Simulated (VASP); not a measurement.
# AgTe4Au: structure and properties in VASP, part 3 of 8

Wanted: the relaxed cell of AgTe4Au and its properties. The start is a cell from a database of measured crystal structures.

VASP 6.6.1; PBEsol; plane waves and PAW (Ag, Te, Au).

Still holding for the runs below: The k-mesh is coarse for a metal.

So far. Step 2 (Full relaxation (PBEsol)): It ends with a largest force of 0.007 eV/Å and a pressure of -0.02 GPa. The volume lies -4.3 % from that of the database's start, which holds the thermal and zero-point expansion of its experiment. Step 3 (Second relaxation): It ends with a largest force of 0.006 eV/Å and a pressure of 0.03 GPa. The volume moved by only 0.11 %, so the volume is settled.

**4. Single point with fields (PBEsol)**

The relaxed cell gets a fresh self-consistent run, on a basis set for its own volume, to fix the density and to check the remaining stress.

Input file INCAR:

```
SYSTEM = AgTe4Au
PREC = Accurate
ENCUT = 400
EDIFF = 1E-06
NELM = 100
ISMEAR = 0
SIGMA = 0.05
LREAL = .FALSE.
ALGO = Normal
GGA = PS
NBANDS = 58
LASPH = .TRUE.
LORBIT = 11
LWAVE = .FALSE.
LCHARG = .TRUE.
NCORE = 2
ISIF = 2
LELF = .TRUE.
LVHAR = .TRUE.
```

Input file POSCAR:

```
AgTe4Au
1.0
    8.8421000071      0.0000000000     -0.0241314912
    0.0000000000      4.3069761127      0.0000000000
   -5.7654908341      0.0000000000      8.3823641036
Ag Te Au
2 8 2
Direct
    0.5000000000      0.5073661296      0.2500000000
    0.5000000000      0.4926338704      0.7500000000
    0.6944974709      0.0178949100      0.7014210074
    0.3055025291      0.0178949100      0.7985789926
    0.3055025291      0.9821050900      0.2985789926
    0.6944974709      0.9821050900      0.2014210074
    0.1871792415      0.4316535212      0.9494098943
    0.8128207585      0.4316535212      0.5505901057
    0.8128207585      0.5683464788      0.0505901057
    0.1871792415      0.5683464788      0.4494098943
    0.0000000000      0.0000000000      0.0000000000
    0.0000000000      0.0000000000      0.5000000000
```

Input file KPOINTS:

```
Automatic mesh
0
Gamma
3 5 3
0 0 0
```

The projector-augmented-wave data sets are Ag, Te and Au (PBE family, release 64).

Started as:

```
> mpirun -np 8 vasp_std
```

The log of the run:

```text
[banner, memory and clock lines left out]
running    8 mpi-ranks, on    1 nodes
 distrk:  each k-point on    8 cores,    1 groups
 distr:  one band on    2 cores,    4 groups

 POSCAR found type information on POSCAR AgTeAu
 POSCAR found :  3 types and      12 ions
 [... a notice as in an earlier step ...]

 LDA part: xc-table for (Slater+PW92), standard interpolation
|                                                                             |
|           W    W    AA    RRRRR   N    N  II  N    N   GGGG   !!!           |
|           W    W   A  A   R    R  NN   N  II  NN   N  G    G  !!!           |
|           W    W  A    A  R    R  N N  N  II  N N  N  G       !!!           |
|           W WW W  AAAAAA  RRRRR   N  N N  II  N  N N  G  GGG   !            |
|           WW  WW  A    A  R   R   N   NN  II  N   NN  G    G                |
|           W    W  A    A  R    R  N    N  II  N    N   GGGG   !!!           |
|                                                                             |
|     The number of bands has been changed from the values supplied in        |
|     The orbitals not found in the WAVECAR file will be initialized with     |
|     random numbers, which is usually adequate. For correlated               |
|     calculations, however, you should redo the groundstate calculation.     |
|     I found NBANDS = 58. Now, NBANDS = 60.                                  |
|                                                                             |

 POSCAR, INCAR and KPOINTS ok, starting setup
 FFT: planning ... GRIDC
 FFT: planning ... GRID_SOFT
 FFT: planning ... GRID
 WAVECAR not read
 entering main loop
       N       E                     dE             d eps       ncg     rms          rms(c)
DAV:   1     0.433125313738E+03    0.43313E+03   -0.32977E+04  1800   0.107E+03
DAV:   2    -0.174813772624E+02   -0.45061E+03   -0.43081E+03  2096   0.219E+02
DAV:   3    -0.453663287170E+02   -0.27885E+02   -0.27220E+02  2052   0.522E+01
DAV:   4    -0.459411017745E+02   -0.57477E+00   -0.57274E+00  2128   0.811E+00
DAV:   5    -0.459526378542E+02   -0.11536E-01   -0.11531E-01  2084   0.121E+00    0.250E+01
DAV:   6    -0.437251460004E+02    0.22275E+01   -0.13009E+01  1884   0.239E+01    0.202E+01
DAV:   7    -0.435677076962E+02    0.15744E+00   -0.16331E+00  1880   0.744E+00    0.806E+00
DAV:   8    -0.435420179480E+02    0.25690E-01   -0.22635E-01  1924   0.205E+00    0.232E+00
DAV:   9    -0.435274159944E+02    0.14602E-01   -0.66815E-02  1956   0.173E+00    0.471E-01
DAV:  10    -0.435277517755E+02   -0.33578E-03   -0.56716E-03  2068   0.326E-01    0.204E-01
DAV:  11    -0.435277606887E+02   -0.89132E-05   -0.33847E-04  1992   0.830E-02    0.730E-02
DAV:  12    -0.435277540530E+02    0.66357E-05   -0.43640E-05  2020   0.415E-02    0.200E-02
DAV:  13    -0.435277538255E+02    0.22751E-06   -0.66605E-06  1828   0.939E-03
   1 F= -.43527754E+02 E0= -.43524760E+02  d E =-.598849E-02
```

Wall time 35 s (8 MPI ranks of Intel Xeon 6975P-C (Granite Rapids), shared host); peak memory 1.4 GiB.

Parts of OUTCAR (step 4):

```text
  LATTYP: Found a simple monoclinic cell.
 ALAT       =     8.8421329364
 B/A-ratio  =     0.4870969645
 C/A-ratio  =     1.0072785327
 COS(beta)  =    -0.3428720656

 Found     15 irreducible k-points:

   k-points           NKPTS =     15   k-points in BZ     NKDIM =     15   number of bands    NBANDS=     60

   ENCUT  =  400.0 eV  29.40 Ry    5.42 a.u.  14.42  7.02 16.59*2*pi/ulx,y,z

   NELECT =      92.0000    total number of electrons

 E-fermi :   7.1495

 k-point     1 :       0.0000    0.0000    0.0000
  band No.  band energies     occupation
    ...
     42       6.0805      2.00000
     43       6.3058      2.00000
     44       6.4711      2.00000
     45       6.6034      2.00000
     46       6.6054      2.00000
     47       7.3308      0.00000
     48       7.3865      0.00000
     49       7.5684      0.00000
     50       8.0067      0.00000
     51       8.5997      0.00000
    ...

 k-point     2 :       0.3333    0.0000    0.0000
  band No.  band energies     occupation
    ...
     42       6.0806      2.00000
     43       6.0983      2.00000
     44       6.3828      2.00000
     45       6.4676      2.00000
     46       6.7939      2.00000
     47       7.6689      0.00000
     48       7.9038      0.00000
     49       8.2260      0.00000
     50       8.2881      0.00000
     51       8.6939      0.00000
    ...

  Total        0.0737347      0.0419287      0.0868573      0.0000000      0.0000000     -0.0028329
  in kB        0.3707696      0.2108356      0.4367555      0.0000000      0.0000000     -0.0142450
  external PRESSURE =       0.3394536 kB  Pullay stress =       0.0000000 kB

 POSITION                                       TOTAL-FORCE (eV/Angst)
 -----------------------------------------------------------------------------------
      2.97968      2.18521      2.08353         0.000000     -0.002527      0.000000
      0.09693      2.12176      6.27471         0.000000      0.002527      0.000000
      2.09678      0.07707      5.86281        -0.005911      0.001245     -0.000265
     -1.90292      0.07707      6.68661         0.005911      0.001245      0.000265
      0.97983      4.22990      2.49543         0.005911     -0.001245      0.000265
      4.97953      4.22990      1.67162        -0.005911     -0.001245     -0.000265
     -3.81876      1.85912      7.95378        -0.002611      0.005632      0.000059
      4.01262      1.85912      4.59563         0.002611      0.005632     -0.000059
      6.89537      2.44785      0.40445         0.002611     -0.005632     -0.000059
     -0.93601      2.44785      3.76260        -0.002611     -0.005632      0.000059
      0.00000      0.00000      0.00000         0.000000      0.000000      0.000000
     -2.88275      0.00000      4.19118         0.000000      0.000000      0.000000
 -----------------------------------------------------------------------------------
    total drift:                               -0.000000      0.000000      0.000000

  FREE ENERGIE OF THE ION-ELECTRON SYSTEM (eV)
  ---------------------------------------------------
  free  energy   TOTEN  =       -43.5277538255 eV

  energy  without entropy=      -43.5217653399  energy(sigma->0) =      -43.52475958

 total charge
# of ion       s       p       d       tot
------------------------------------------
    1        0.405   0.324   9.147   9.877
    2        0.405   0.324   9.147   9.877
    3        1.412   1.846   0.051   3.309
    4        1.412   1.846   0.051   3.309
    5        1.412   1.846   0.051   3.309
    6        1.412   1.846   0.051   3.309
    7        1.417   1.832   0.054   3.303
    8        1.417   1.832   0.054   3.303
    9        1.417   1.832   0.054   3.303
   10        1.417   1.832   0.054   3.303
   11        0.628   0.414   8.666   9.708
   12        0.628   0.414   8.666   9.708
--------------------------------------------------
tot         13.382  16.185  36.049  65.616

[... 4 parts as in an earlier step ...]

[... 7 further parts left out ...]
```

Numbers from this step:

```
SCF cycles : 13
bands      : 60
pressure   : 0.03395 GPa
```

Valence electrons inside each PAW sphere by angular momentum. Sphere charges, by row:

```
atom  s (e)  p (e)  d (e)  tot (e)
 Ag1  0.405  0.324  9.147    9.877
 Ag2  0.405  0.324  9.147    9.877
 Te3  1.412  1.846  0.051    3.309
 Te4  1.412  1.846  0.051    3.309
 Te5  1.412  1.846  0.051    3.309
 Te6  1.412  1.846  0.051    3.309
 Te7  1.417  1.832  0.054    3.303
 Te8  1.417  1.832  0.054    3.303
 Te9  1.417  1.832  0.054    3.303
Te10  1.417  1.832  0.054    3.303
Au11  0.628  0.414  8.666    9.708
Au12  0.628  0.414  8.666    9.708
```

Electrostatic potential energy in the ac plane at fractional y = 0.000, with atoms of Te and Au within 0.2 Å of it. With pseudopotentials it is smooth inside the atoms' cores, unlike the true potential.

Ten even steps from '_' (-91 eV) to '@' (4 eV), each cell a mean:
```
::==##@@@@@@@@@@@@@@@@@@@@@@@@@@@@@@@@@@@@@@**--::
**%%@@@@@@@@@@@@%%%%%%@@@@@@@@@@@@@@@@@@@@%%**====
@@@@@@@@@@@@%%##==--++%%@@@@@@@@@@@@@@@@@@@@%%##%%
@@@@@@@@@@%%++..____==%%@@@@@@@@@@@@@@%%%%@@@@@@@@
@@@@@@@@@@++..____..**@@@@@@@@@@@@##**++##%%@@@@@@
@@@@@@@@%%--____..++%%@@@@@@@@%%**::....++%%@@@@@@
@@@@@@@@##==::--**%%@@@@@@@@@@++..____..**@@@@@@@@
@@@@@@@@%%####%%@@@@@@@@@@@@##::______==%%@@@@@@@@
@@@@%%@@@@@@@@@@@@@@@@@@@@@@**::..::++%%@@@@@@@@@@
##****##@@@@@@@@@@@@@@@@@@@@%%****%%@@@@@@@@@@@@%%
----==##@@@@@@@@@@@@@@@@@@@@@@@@@@@@@@@@@@@@@@%%++
::::++%%@@@@@@@@@@@@@@@@@@@@@@@@@@@@@@@@@@@@%%++::
::==##@@@@@@@@@@@@@@@@@@@@@@@@@@@@@@@@@@@@@@**--::
**%%@@@@@@@@@@@@%%%%%%@@@@@@@@@@@@@@@@@@@@%%**====
@@@@@@@@@@@@@@##==--++%%@@@@@@@@@@@@@@@@@@@@%%##%%
@@@@@@@@@@%%++..____==%%@@@@@@@@@@@@@@@@@@@@@@@@@@
@@@@@@@@@@++..____..**@@@@@@@@@@@@##**++##%%@@@@@@
@@@@@@@@%%--____..++%%@@@@@@@@%%**::__..++%%@@@@@@
@@@@@@@@##==::--**%%@@@@@@@@@@++..____..**@@@@@@@@
@@@@@@@@%%####%%@@@@@@@@@@@@##::____..==%%@@@@@@@@
@@@@%%@@@@@@@@@@@@@@@@@@@@@@**::..::++%%@@@@@@@@@@
##****##@@@@@@@@@@@@@@@@@@@@%%****##@@@@@@@@@@@@%%
----==##@@@@@@@@@@@@@@@@@@@@@@@@@@@@@@@@@@@@@@%%++
::::++%%@@@@@@@@@@@@@@@@@@@@@@@@@@@@@@@@@@@@%%++::
```
Columns run along a (8.8 Å; values clipped at the 3rd and 97th percentile), rows up along c (10.2 Å). Atoms in or near the plane, at fractional coordinates: Te at (0.69, 0.70), Te at (0.31, 0.80), Te at (0.31, 0.30), Te at (0.69, 0.20), Au at (0.00, 0.00), Au at (0.00, 0.50).

ELF in the ac plane at fractional y = 0.000, with atoms of Te and Au within 0.2 Å of it. It is the smooth field of the valence electrons, not physical close to the nuclei.

Ten even steps from '0' (0.01) to '9' (0.88), each cell a mean:
```
0233211235553210000123300
3332113689986300000123311
3211247999997300012344333
2101489889996200245776432
0013798779984113678898631
0026898789841147988898520
0147998887411489877897300
1246888753103799878984100
3334554310015899999852112
3233331000015899987421123
0013321000013678753112332
1023211001112233211123320
0233211235553210000123300
3332113689986300000123311
3211147999997300012344333
2101489889996200245776432
0013798779984113688998631
0026898789841148988898520
0147998887411489877897300
1246888753113799878984100
3334554310015899999852112
3233331000015899987421123
0013321000013678753112332
1023211001112233211122320
```
Columns run along a (8.8 Å), rows up along c (10.2 Å). Atoms in or near the plane, at fractional coordinates: Te at (0.69, 0.70), Te at (0.31, 0.80), Te at (0.31, 0.30), Te at (0.69, 0.20), Au at (0.00, 0.00), Au at (0.00, 0.50).

Valence density in the ac plane at fractional y = 0.000, with atoms of Te and Au within 0.2 Å of it. It is the smooth field of the valence electrons, not physical close to the nuclei.

Values in e/Å³, 13 rows by 16 columns, each cell a mean:
```
 2.3  0.7  0.1  0.1  0.1  0.2  0.2  0.2  0.1  0.1  0.0  0.0  0.1  0.3  1.5  2.9
 0.3  0.1  0.1  0.2  0.4  0.4  0.5  0.3  0.1  0.0  0.0  0.1  0.2  0.4  0.7  0.6
 0.0  0.1  0.2  0.4  0.0  0.0  0.4  0.2  0.1  0.1  0.2  0.4  0.5  0.5  0.2  0.1
 0.0  0.1  0.4  0.5  0.4  0.4  0.2  0.1  0.1  0.3  0.3 -0.1  0.3  0.3  0.1  0.0
 0.3  0.5  0.5  0.4  0.2  0.1  0.0  0.1  0.2  0.5  0.3  0.3  0.3  0.1  0.1  0.1
 2.3  1.8  0.6  0.2  0.1  0.0  0.0  0.1  0.2  0.3  0.3  0.2  0.1  0.1  0.2  1.1
 3.6  1.5  0.3  0.1  0.1  0.1  0.1  0.1  0.1  0.1  0.1  0.1  0.1  0.2  1.2  3.3
 1.0  0.2  0.1  0.1  0.2  0.4  0.4  0.3  0.1  0.0  0.0  0.1  0.1  0.4  1.2  1.7
 0.1  0.1  0.1  0.3  0.3  0.1  0.4  0.3  0.1  0.1  0.1  0.2  0.4  0.5  0.4  0.2
 0.0  0.1  0.3  0.4  0.1  0.3  0.4  0.1  0.1  0.2  0.4  0.2  0.4  0.4  0.2  0.0
 0.1  0.2  0.4  0.5  0.4  0.2  0.1  0.1  0.2  0.4  0.2  0.0  0.4  0.2  0.1  0.0
 0.9  1.0  0.6  0.2  0.1  0.0  0.0  0.1  0.2  0.5  0.4  0.4  0.2  0.1  0.1  0.3
 3.6  2.1  0.5  0.1  0.1  0.0  0.1  0.1  0.1  0.2  0.1  0.1  0.1  0.1  0.6  2.4
```
Columns run along a (8.8 Å), rows up along c (10.2 Å). Atoms in or near the plane, at fractional coordinates: Te at (0.69, 0.70), Te at (0.31, 0.80), Te at (0.31, 0.30), Te at (0.69, 0.20), Au at (0.00, 0.00), Au at (0.00, 0.50).

In this run the pressure is 0.03 GPa, small enough to go on.

(Part 3 of 8 ends here.)

[Lines on the potential files, build, host, timing and source positions are cut from VASP's logs without a mark.]

[Logs are printed without paths, hosts, clocks, repeated set-up lines and the standing remarks that a program may print on its own settings, such as how far it seeks lower states.]

[Hosts, paths, dates, database ids (printed as entryN), source tags and the programs' standing remarks are cut or masked in the printed files.]

[A measured line is paired with the nearest computed mode of its activity, which favours agreement.]

[In band tables of VASP the shares of atoms and orbitals are scaled to a sum of 1 inside the atoms' spheres.]
